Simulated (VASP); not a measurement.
BF:

```
B F
1.0
     2.91153    0.00000    0.00000
     0.00000    2.91153    0.00000
     0.00000    0.00000    5.16538
B F
2 2
Direct
  0.00000 0.50000 0.00000
  0.50000 0.00000 0.50000
  0.50000 0.50000 0.75000
  0.50000 0.50000 0.25000
```

The cell was built by a generator and needn't be a form met in nature.

| Item | Value |
| --- | --- |
| Program | VASP 6.6.1 |
| Task | relaxation of cell and atoms |
| Functional | PBE |
| Potentials or basis | VASP PAW PBE potentials, release 64 (B, F) |
| Cutoff | 600 eV |
| k mesh | 9 × 9 × 5 |
| Occupations | gaussian, width 0.05 eV |
| Spin | no spin polarisation |

At the start: pressure -1.8 GPa; volume 10.95 Å³/atom.

Task: How do energy, volume and symmetry change on relaxing?

Result: Over 12 steps the energy falls by 432.2 meV/atom and the volume is 7.99 Å³/atom (-27.0 %); space group P4_2/mmc (No. 131, to 0.05 Å).

Step by step:
```
step  energy change (eV)  largest force (eV/Å)  pressure (GPa)  volume (Å³)
   1              0.0000                0.0000           -1.83        43.79
   2             -0.3144                0.0000           -4.58        42.92
   3             -1.1735                0.0000          -11.23        39.50
   4             -0.1625                0.0000            5.63        30.02
   5             -1.4380                0.0000          -13.41        37.63
   6             -1.5038                0.0000          -14.07        36.62
   7             -1.6489                0.0000           -6.39        33.02
   8             -1.6489                0.0000           -6.45        33.04
   9             -1.7238                0.0000           -1.45        32.20
  10             -1.7288                0.0000            0.15        31.95
  11             -1.7288                0.0000            0.38        31.92
  12             -1.7289                0.0000            0.11        31.98
```

Final structure:
```yaml
crystal:
  lattice:
    - [2.25792, 0.00000, 0.00000]
    - [0.00000, 2.25792, 0.00000]
    - [0.00000, 0.00000, 6.27217]
  atoms:
    - { symbol: B, position: [0.00000, 0.50000, 0.00000] }
    - { symbol: B, position: [0.50000, 0.00000, 0.50000] }
    - { symbol: F, position: [0.50000, 0.50000, 0.75000] }
    - { symbol: F, position: [0.50000, 0.50000, 0.25000] }
```

Caveat: the volume moved by over 15 % at a fixed basis, so the end points are rough.

Time and hardware: the PBE cell relaxation behind this (4 atoms in its input) needed 94 s of wall time on one MPI rank of Intel Xeon 6975P-C (Granite Rapids). The command was `mpirun -np 1 vasp_std > vasp.out`. The host was shared, so the time is rough.
